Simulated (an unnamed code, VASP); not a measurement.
**ZnW (W-Zn stack, (111) layers) in two plane-wave programs**

Wanted: the spread between two codes on one cell, functional and k mesh. The cell is taken from a series of runs on this material, whose earlier steps may have relaxed, scaled, displaced or heated it; both programs get it as it stands.

Calculated with the unnamed code; plane waves, with VASP 6.6.1 beside it; PBEsol.

**1. Starting point**

The cell holds 2 atoms: 1 W and 1 Zn. Its edges and angles: a = 2.631 Å, b = 2.631 Å, c = 28.333 Å, α = 90.0°, β = 90.0°, γ = 120.0°. It derives from ZnW. Vacuum lies along c.

As a file:

```xyz
2
Lattice="2.6312 0.0000 0.0000 -1.3156 2.2787 0.0000 0.0000 0.0000 28.3331" Properties=species:S:1:pos:R:3
W     0.0000    0.0000    5.4489
Zn    0.0000    1.5191    7.8177
```

**2. VASP: zone-centre phonons, PBEsol**

Second derivatives magnify differences that forces hide, and they need a tight electronic threshold.

Lines of VASP's logs that name or quote its potential files are left out.

The input, INCAR:

```
SYSTEM = ZnW
PREC = Accurate
ENCUT = 600
EDIFF = 1E-08
NELM = 120
ISMEAR = 1
SIGMA = 0.2
LREAL = .FALSE.
ALGO = Normal
GGA = PS
NBANDS = 15
LASPH = .TRUE.
LORBIT = 11
LWAVE = .FALSE.
LCHARG = .FALSE.
ISIF = 2
IBRION = 8
GGA_COMPAT = .FALSE.
NELMDL = -8
KPAR = 2
```

The input, POSCAR:

```
ZnW
1.0
    2.6311600640      0.0000000000      0.0000000000
   -1.3155800320      2.2786514568      0.0000000000
    0.0000000000      0.0000000000     28.3331198725
W Zn
1 1
Direct
    0.0000000000      0.0000000000      0.1923142922
    0.3333333333      0.6666666667      0.2759207648
```

The input, KPOINTS:

```
Automatic mesh
0
Gamma
8 8 1
0 0 0
```

PAW data sets: W and Zn (PBE family, release 64).

On the command line:

```console
> mpirun -np 2 vasp_std
```

Numbers of over 12 decimals in the logs are rounded to 6 here.

The program printed:

```text
[banner, memory and clock lines left out]
running    2 mpi-ranks, on    1 nodes
 distrk:  each k-point on    1 cores,    2 groups
 distr:  one band on    1 cores,    1 groups

 POSCAR found type information on POSCAR W Zn
 POSCAR found :  2 types and       2 ions
|                                                                             |
|               ----> ADVICE to this user running VASP <----                  |
|                                                                             |
|     You enforced a specific xc type in the INCAR file but a different       |
|     [... a line on the potential file left out ...]
|     I HOPE YOU KNOW WHAT YOU ARE DOING!                                     |
|                                                                             |

 LDA part: xc-table for (Slater+PW92), standard interpolation
 POSCAR, INCAR and KPOINTS ok, starting setup
 FFT: planning ... GRIDC
 FFT: planning ... GRID_SOFT
 FFT: planning ... GRID
 WAVECAR not read
 entering main loop
       N       E                     dE             d eps       ncg     rms          rms(c)
DAV:   1     0.926007744081E+02    0.92601E+02   -0.77936E+03   300   0.107E+03
DAV:   2    -0.664096976707E+01   -0.99242E+02   -0.92658E+02   370   0.222E+02
DAV:   3    -0.140916513031E+02   -0.74507E+01   -0.70807E+01   412   0.634E+01
DAV:   4    -0.143508400210E+02   -0.25919E+00   -0.23576E+00   328   0.106E+01
DAV:   5    -0.143546225546E+02   -0.37825E-02   -0.37804E-02   409   0.122E+00
DAV:   6    -0.143547448179E+02   -0.12226E-03   -0.12226E-03   387   0.174E-01
DAV:   7    -0.143547467883E+02   -0.19704E-05   -0.19700E-05   438   0.253E-02
DAV:   8    -0.143547468369E+02   -0.48546E-07   -0.48402E-07   365   0.371E-03    0.185E+01
DAV:   9    -0.136386133824E+02    0.71613E+00   -0.42138E+00   426   0.514E+01    0.117E+01
DAV:  10    -0.139964176059E+02   -0.35780E+00   -0.42733E+00   477   0.316E+01    0.322E+00
DAV:  11    -0.133028376954E+02    0.69358E+00   -0.47223E+00   426   0.387E+01    0.722E-01
DAV:  12    -0.133010225428E+02    0.18152E-02   -0.25590E-01   335   0.410E+00    0.471E-01
DAV:  13    -0.133007850315E+02    0.23751E-03   -0.11905E-02   428   0.736E-01    0.230E-01
DAV:  14    -0.133002338600E+02    0.55117E-03   -0.19708E-03   399   0.403E-01    0.448E-02
[...]
DAV:  23    -0.133003265964E+02   -0.45988E-05   -0.31123E-07   353   0.128E-03    0.402E-04
DAV:  24    -0.133003286777E+02   -0.20813E-05   -0.47780E-08   300   0.118E-03    0.255E-04
DAV:  25    -0.133003298027E+02   -0.11250E-05   -0.42012E-08   279   0.601E-04    0.142E-04
DAV:  26    -0.133003300077E+02   -0.20499E-06   -0.40478E-09   304   0.341E-04    0.243E-04
DAV:  27    -0.133003300829E+02   -0.75223E-07   -0.10870E-09   297   0.122E-04    0.954E-05
DAV:  28    -0.133003301379E+02   -0.54953E-07   -0.90196E-10   290   0.853E-05    0.342E-05
DAV:  29    -0.133003301599E+02   -0.21992E-07   -0.23335E-10   297   0.954E-05    0.255E-05
DAV:  30    -0.133003301664E+02   -0.64977E-08   -0.16971E-11   283   0.382E-05
   1 F= -.13300330E+02 E0= -.13299352E+02  d E =-.293451E-02
 Linear response reoptimize wavefunctions to high precision
DAV:   1    -0.133003301684E+02   -0.19772E-08    0.45780E-11   304   0.273E-05
DAV:   2    -0.133003301683E+02    0.34561E-10    0.63345E-11   276   0.634E-06
 Linear response DOF=           4
 Linear response progress:
  Degree of freedom:   1/  4
       N       E                     dE             d eps       ncg     rms          rms(c)
RMM:   1    -0.108881527915E+00   -0.10888E+00   -0.84467E-02  1855   0.151E+00
RMM:   2    -0.108732104857E+00    0.14942E-03   -0.32934E-03  1644   0.300E-01    0.143E-01
RMM:   3    -0.107567189897E+00    0.11649E-02   -0.34427E-04  1637   0.104E-01    0.821E-02
RMM:   4    -0.106873595402E+00    0.69359E-03   -0.76213E-04  1670   0.126E-01    0.189E-02
RMM:   5    -0.106877331854E+00   -0.37365E-05   -0.74576E-06  1707   0.174E-02    0.159E-02
RMM:   6    -0.106853469235E+00    0.23863E-04   -0.14332E-06  1678   0.922E-03    0.337E-03
RMM:   7    -0.106851798813E+00    0.16704E-05   -0.57169E-07  1679   0.657E-03    0.818E-04
RMM:   8    -0.106852941839E+00   -0.11430E-05   -0.46253E-08  1897   0.138E-03    0.594E-04
RMM:   9    -0.106853367266E+00   -0.42543E-06   -0.68372E-09  1916   0.333E-04    0.465E-04
RMM:  10    -0.106854954439E+00   -0.15872E-05   -0.19542E-09  1808   0.223E-04    0.405E-05
RMM:  11    -0.106855008745E+00   -0.54306E-07   -0.13583E-10  1765   0.833E-05    0.340E-05
RMM:  12    -0.106854954067E+00    0.54678E-07    0.34935E-10  1813   0.336E-05    0.169E-05
RMM:  13    -0.106854941183E+00    0.12884E-07    0.49927E-10  1918   0.134E-05    0.958E-06
RMM:  14    -0.106854928342E+00    0.12841E-07    0.55892E-10  1733   0.482E-06    0.469E-06
RMM:  15    -0.106854919873E+00    0.84682E-08    0.41115E-10  1559   0.357E-06    0.141E-06
 first order change of Fermi-energy   0.29345E-02
 force on displaced ion       1 direction 1 :  -0.974   0.000  -0.001
 Linear response progress:
  Degree of freedom:   2/  4
       N       E                     dE             d eps       ncg     rms          rms(c)
RMM:   1    -0.169070537635E+00   -0.16907E+00   -0.68228E-02   568   0.156E+00
RMM:   2    -0.168060442698E+00    0.10101E-02   -0.40116E-03   455   0.375E-01    0.171E-01
RMM:   3    -0.168012376705E+00    0.48066E-04   -0.69158E-04   527   0.141E-01    0.843E-02
RMM:   4    -0.167932051077E+00    0.80326E-04   -0.22495E-04   479   0.133E-01    0.786E-02
RMM:   5    -0.167908532676E+00    0.23518E-04   -0.76472E-05   472   0.781E-02    0.118E-02
RMM:   6    -0.167889969078E+00    0.18564E-04   -0.83236E-06   532   0.194E-02    0.439E-03
RMM:   7    -0.167881996797E+00    0.79723E-05   -0.88462E-07   529   0.516E-03    0.207E-03
RMM:   8    -0.167875755509E+00    0.62413E-05   -0.19572E-07   524   0.274E-03    0.514E-04
RMM:   9    -0.167876144885E+00   -0.38938E-06   -0.35762E-08   509   0.870E-04    0.170E-04
RMM:  10    -0.167875643499E+00    0.50139E-06   -0.10901E-08   538   0.401E-04    0.937E-05
RMM:  11    -0.167875859102E+00   -0.21560E-06   -0.68354E-09   537   0.198E-04    0.658E-05
RMM:  12    -0.167875809339E+00    0.49763E-07   -0.56768E-09   499   0.180E-04    0.382E-05
RMM:  13    -0.167876077987E+00   -0.26865E-06   -0.55353E-09   551   0.120E-04    0.227E-05
RMM:  14    -0.167876029273E+00    0.48714E-07   -0.11439E-10   512   0.339E-05    0.110E-05
RMM:  15    -0.167876064132E+00   -0.34859E-07   -0.80867E-10   547   0.465E-05    0.475E-06
RMM:  16    -0.167876050237E+00    0.13895E-07   -0.28156E-10   556   0.233E-05    0.466E-06
RMM:  17    -0.167876063055E+00   -0.12817E-07    0.35997E-09   548   0.123E-05    0.201E-06
RMM:  18    -0.167876070634E+00   -0.75796E-08    0.54228E-09   512   0.116E-05    0.116E-06
 first order change of Fermi-energy  -0.11071E+01
 force on displaced ion       1 direction 3 :  -0.000   0.000  -4.387
 Linear response progress:
  Degree of freedom:   3/  4
       N       E                     dE             d eps       ncg     rms          rms(c)
RMM:   1    -0.200089507168E+00   -0.20009E+00    0.44702E-03  1448   0.198E+00
RMM:   2    -0.200280011436E+00   -0.19050E-03   -0.62142E-04  1604   0.200E-01    0.474E-02
RMM:   3    -0.199893256954E+00    0.38675E-03   -0.31127E-05  1737   0.415E-02    0.275E-02
RMM:   4    -0.199461723290E+00    0.43153E-03   -0.39004E-05  1847   0.449E-02    0.306E-03
RMM:   5    -0.199468066552E+00   -0.63433E-05   -0.87852E-07  1771   0.638E-03    0.174E-03
RMM:   6    -0.199469687133E+00   -0.16206E-05   -0.20370E-07  1890   0.312E-03    0.418E-04
RMM:   7    -0.199464338563E+00    0.53486E-05   -0.23108E-08  1844   0.979E-04    0.130E-04
RMM:   8    -0.199463255151E+00    0.10834E-05   -0.41789E-09  1906   0.348E-04    0.460E-05
RMM:   9    -0.199463135931E+00    0.11922E-06   -0.48154E-10  1935   0.115E-04    0.999E-06
RMM:  10    -0.199463141462E+00   -0.55302E-08    0.57651E-11  2023   0.410E-05    0.471E-06
 first order change of Fermi-energy  -0.20567E-02
 force on displaced ion       2 direction 1 :  -1.004   0.001  -0.002
 Linear response progress:
  Degree of freedom:   4/  4
       N       E                     dE             d eps       ncg     rms          rms(c)
RMM:   1    -0.237412247622E+00   -0.23741E+00   -0.15754E-03   418   0.220E+00
RMM:   2    -0.237202688884E+00    0.20956E-03   -0.16909E-03   471   0.310E-01    0.134E-01
RMM:   3    -0.237036950195E+00    0.16574E-03   -0.18819E-04   471   0.108E-01    0.830E-02
RMM:   4    -0.236940424169E+00    0.96526E-04   -0.72063E-05   541   0.551E-02    0.319E-02
RMM:   5    -0.236950069103E+00   -0.96449E-05   -0.25208E-05   497   0.462E-02    0.138E-02
RMM:   6    -0.236935679401E+00    0.14390E-04   -0.48826E-06   497   0.220E-02    0.249E-03
RMM:   7    -0.236942490282E+00   -0.68109E-05   -0.52416E-07   544   0.446E-03    0.886E-04
RMM:   8    -0.236946409741E+00   -0.39195E-05   -0.82711E-08   553   0.167E-03    0.441E-04
RMM:   9    -0.236946438291E+00   -0.28549E-07   -0.82879E-09   535   0.572E-04    0.166E-04
RMM:  10    -0.236946507924E+00   -0.69634E-07   -0.81520E-09   563   0.319E-04    0.867E-05
RMM:  11    -0.236948062700E+00   -0.15548E-05   -0.14478E-08   504   0.369E-04    0.537E-05
RMM:  12    -0.236948460684E+00   -0.39798E-06   -0.56828E-09   533   0.181E-04    0.350E-05
RMM:  13    -0.236948737586E+00   -0.27690E-06   -0.48549E-09   532   0.121E-04    0.217E-05
RMM:  14    -0.236948814065E+00   -0.76479E-07   -0.27021E-09   564   0.881E-05    0.895E-06
RMM:  15    -0.236948775786E+00    0.38278E-07    0.48132E-10   534   0.520E-05    0.499E-06
RMM:  16    -0.236948768898E+00    0.68880E-08   -0.19679E-09   583   0.325E-05    0.338E-06
 first order change of Fermi-energy   0.11066E+01
 force on displaced ion       2 direction 3 :  -0.000  -0.000  -4.388
 Linear response finished
```

From OUTCAR (step 2):

```text
ion  position               nearest neighbor table
   1  0.000  0.000  0.192-   2 2.81   2 2.81   2 2.81
   2  0.333  0.667  0.276-   1 2.81   1 2.81   1 2.81

  LATTYP: Found a hexagonal cell.
 ALAT       =     2.6311600640
 C/A-ratio  =    10.7682996030

 Subroutine GETGRP returns: Found  6 space group operations
 (whereof  6 operations were pure point group operations)

The static configuration has the point symmetry C_3v.

 Found     10 irreducible k-points:

   k-points           NKPTS =     10   k-points in BZ     NKDIM =     10   number of bands    NBANDS=     15

   dimension x,y,z NGX =    24 NGY =   24 NGZ =  240
   dimension x,y,z NGXF=    48 NGYF=   48 NGZF=  480

   ENCUT  =  600.0 eV  44.10 Ry    6.64 a.u.   5.26  5.26 56.59*2*pi/ulx,y,z

   NELECT =      18.0000    total number of electrons

 k-points in reciprocal lattice and weights: Automatic mesh
   0.00000000  0.00000000  0.00000000       0.016
   0.12500000 -0.00000000  0.00000000       0.094
   0.25000000 -0.00000000  0.00000000       0.094
   0.37500000  0.00000000  0.00000000       0.094
   0.50000000 -0.00000000  0.00000000       0.047
   0.12500000  0.12500000  0.00000000       0.094
   0.25000000  0.12500000  0.00000000       0.188
   0.37500000  0.12500000  0.00000000       0.188
   0.25000000  0.25000000  0.00000000       0.094
   0.37500000  0.25000000  0.00000000       0.094

 average (electrostatic) potential at core
       1 -48.2849       2 -42.8108

  Total       -0.0016099     -0.0016099     -0.0525927      0.0000000      0.0000000      0.0000000
  in kB       -0.0151841     -0.0151841     -0.4960400      0.0000000      0.0000000      0.0000000
  external PRESSURE =      -0.1754694 kB  Pullay stress =       0.0000000 kB

  energy-cutoff  :      600.00
  volume of cell :      169.87
      direct lattice vectors                 reciprocal lattice vectors
     2.631160064  0.000000000  0.000000000     0.380060496  0.219428030  0.000000000
    -1.315580032  2.278651457  0.000000000     0.000000000  0.438856060  0.000000000
     0.000000000  0.000000000 28.333119872     0.000000000  0.000000000  0.035294384

 POSITION                                       TOTAL-FORCE (eV/Angst)
 -----------------------------------------------------------------------------------
      0.00000      0.00000      5.44886         0.000000      0.000000      0.018875
     -0.00000      1.51910      7.81770        -0.000000     -0.000000     -0.018875
 -----------------------------------------------------------------------------------
    total drift:                                0.000000      0.000000     -0.000044

 Eigenvectors and eigenvalues of the dynamical matrix
 ----------------------------------------------------

   1 f  =    4.714962 THz    29.624981 2PiTHz  157.274208 cm-1    19.499508 meV
             X         Y         Z           dx          dy          dz
      0.000000  0.000000  5.448864     0.000000    0.000000   -0.512191
     -0.000000  1.519101  7.817696    -0.000000   -0.000000    0.858872

   2 f  =    2.246768 THz    14.116859 2PiTHz   74.944108 cm-1     9.291881 meV
             X         Y         Z           dx          dy          dz
      0.000000  0.000000  5.448864    -0.506569    0.000000    0.000000
     -0.000000  1.519101  7.817696     0.862200   -0.000000    0.000000

   3 f  =    2.246768 THz    14.116859 2PiTHz   74.944108 cm-1     9.291881 meV
             X         Y         Z           dx          dy          dz
      0.000000  0.000000  5.448864     0.000000    0.506569   -0.000000
     -0.000000  1.519101  7.817696    -0.000000   -0.862200   -0.000000

   4 f/i=    0.000097 THz     0.000609 2PiTHz    0.003234 cm-1     0.000401 meV
             X         Y         Z           dx          dy          dz
      0.000000  0.000000  5.448864     0.000000    0.000000    0.858872
     -0.000000  1.519101  7.817696    -0.000000    0.000000    0.512191

   5 f/i=    0.014725 THz     0.092523 2PiTHz    0.491187 cm-1     0.060899 meV
             X         Y         Z           dx          dy          dz
      0.000000  0.000000  5.448864    -0.018727   -0.861996    0.000000
     -0.000000  1.519101  7.817696    -0.011003   -0.506449    0.000000

   6 f/i=    0.014725 THz     0.092523 2PiTHz    0.491187 cm-1     0.060899 meV
             X         Y         Z           dx          dy          dz
      0.000000  0.000000  5.448864    -0.861996    0.018727   -0.000000
     -0.000000  1.519101  7.817696    -0.506449    0.011003   -0.000000

 ELASTIC MODULI CONTR FROM IONIC RELAXATION (kBar)
 Direction    XX          YY          ZZ          XY          YZ          ZX
 --------------------------------------------------------------------------------
 XX         -31.7262    -30.9647    -85.4173     -0.0000      6.1016      0.0000
 YY         -30.9647    -31.7262    -85.4173      0.0000     -6.1016     -0.0000
 ZZ         -85.4173    -85.4173   -232.7644     -0.0000     -0.0000      0.0000
 XY          -0.0000      0.0000     -0.0000     -0.3808      0.0000      1.4911
 YZ           6.1016     -6.1016     -0.0000      0.0000    -97.7722     -0.0000
 ZX           0.0000     -0.0000      0.0000      1.4911     -0.0000     -5.8390
 --------------------------------------------------------------------------------
```

Energies printed during the response cycles are not total energies of the cell.

[end of part 1 of 2]

[Lines on the potential files, build, host, timing and source positions are cut from VASP's logs without a mark.]

[Logs are printed without paths, hosts, clocks, repeated set-up lines and the standing remarks that a program may print on its own settings, such as how far it seeks lower states.]

[Hosts, paths, dates, database ids (printed as entryN), source tags and the programs' standing remarks are cut or masked in the printed files.]

[VASP runs that did not converge can be left out without a line of their own.]
